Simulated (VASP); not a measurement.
# VRu: energy along a vibration (SMASS = -2)

VRu, P4mm (no. 99), 2 atoms in the cell. R2SCAN, energy along a line of displacements; PAW potentials Ru, V (PBE set).

Space group without the displacement: Pm-3m (no. 221); Mode: optical mode at Gamma along x; Step along the mode (Å): 0.02.

## Input

INCAR:
```
SYSTEM = VRu
ALGO = Normal
EDIFF = 1E-7
ENCUT = 220
IBRION = 0
ISMEAR = 1
ISPIN = 2
ISYM = 0
IWAVPR = 11
KPAR = 2
LASPH = .True.
LCHARG = .False.
LMIXTAU = .True.
LREAL = .False.
LWAVE = .False.
MAGMOM = 1 2
METAGGA = R2SCAN
NELMIN = 4
NSW = 9
POTIM = 1
PREC = Accurate
SIGMA = 0.15
SMASS = -2
```

KPOINTS:
```
Automatic mesh
0
Gamma
  13 13 13
  0 0 0
```

POSCAR:
```
VRu
1.0
    2.9900000000      0.0000000000      0.0000000000
    0.0000000000      2.9900000000      0.0000000000
    0.0000000000      0.0000000000      2.9900000000
Ru V
1 1
Direct
   -0.0089663169      0.0000000000      0.0000000000
    0.5177895360      0.5000000000      0.5000000000

    0.0067023219   0.0000000000   0.0000000000
   -0.0132976781   0.0000000000   0.0000000000
```

Commands:
```
cat potpaw_PBE.64/Ru/POTCAR potpaw_PBE.64/V/POTCAR > POTCAR
mpirun -np 2 vasp_std > vasp.out
```

## Result

- Harmonic frequency (THz, negative if unstable): 4.02
- Force constant (eV/Å²): 2.24
- Cubic term (eV/Å³): 0.0
- Quartic term (eV/Å⁴): 11

Energy along the mode:

| Displacement (Å) | Energy (meV) |
|---|---|
| -0.080 | 7.644 |
| -0.060 | 4.187 |
| -0.040 | 1.816 |
| -0.020 | 0.448 |
| 0.000 | 0.000 |
| 0.020 | 0.450 |
| 0.040 | 1.819 |
| 0.060 | 4.191 |
| 0.080 | 7.649 |

OSZICAR:
```
N       E                     dE             d eps       ncg     rms          rms(c)
DAV:   1    -0.251936312233E+01   -0.25194E+01   -0.33004E+03 60060   0.562E+02
DAV:   2    -0.428710883100E+02   -0.40352E+02   -0.34771E+02 54660   0.142E+02
DAV:   3    -0.443487245060E+02   -0.14776E+01   -0.13860E+01 57640   0.341E+01
DAV:   4    -0.443746243585E+02   -0.25900E-01   -0.25590E-01 56800   0.377E+00
DAV:   5    -0.443753803687E+02   -0.75601E-03   -0.75590E-03 64760   0.750E-01    0.201E+01
DAV:   6    -0.433272097848E+02    0.10482E+01   -0.25938E+01 57516   0.750E+01    0.191E+01
DAV:   7    -0.404925380001E+02    0.28347E+01   -0.24939E+01 72600   0.782E+01    0.689E+00
DAV:   8    -0.400423250999E+02    0.45021E+00   -0.16885E+00 55168   0.191E+01    0.295E+00
DAV:   9    -0.400431830113E+02   -0.85791E-03   -0.66269E-02 61636   0.274E+00    0.147E+00
DAV:  10    -0.400634032176E+02   -0.20220E-01   -0.83176E-02 62992   0.334E+00    0.699E-01
DAV:  11    -0.400794844506E+02   -0.16081E-01   -0.35718E-02 57672   0.248E+00    0.816E-01
DAV:  12    -0.400818097422E+02   -0.23253E-02   -0.22577E-03 77548   0.535E-01    0.646E-01
[... left out ...]
DAV:   1    -0.400876691150E+02    0.49684E-02   -0.35298E-01 52752   0.367E+00    0.172E-01
DAV:   2    -0.400891439028E+02   -0.14748E-02   -0.40611E-03 62572   0.644E-01    0.917E-02
DAV:   3    -0.400891147895E+02    0.29113E-04   -0.32279E-04 54184   0.155E-01    0.573E-02
DAV:   4    -0.400891974297E+02   -0.82640E-04   -0.26044E-04 72564   0.220E-01    0.485E-02
DAV:   5    -0.400891803987E+02    0.17031E-04   -0.11836E-04 69192   0.154E-01    0.923E-03
DAV:   6    -0.400891801390E+02    0.25963E-06   -0.38792E-06 54024   0.150E-02    0.445E-03
DAV:   7    -0.400891798062E+02    0.33286E-06   -0.22164E-06 56588   0.111E-02    0.300E-03
DAV:   8    -0.400891798396E+02   -0.33467E-07   -0.41064E-07 51408   0.586E-03
      9 T=  5431. E= -.39387105E+02 F= -.40089180E+02 E0= -.40089166E+02  EK= 0.70208E+00 SP= 0.00E+00 SK= 0.00E+00 mag=      0.776
```

Limits: NELMIN = 4 forces that many electronic steps, so a loose EDIFF looks better here than it is.

VASP 6.6.1 took 343 s on 2 cores (Intel Xeon 6975P-C (Granite Rapids)), a shared host.
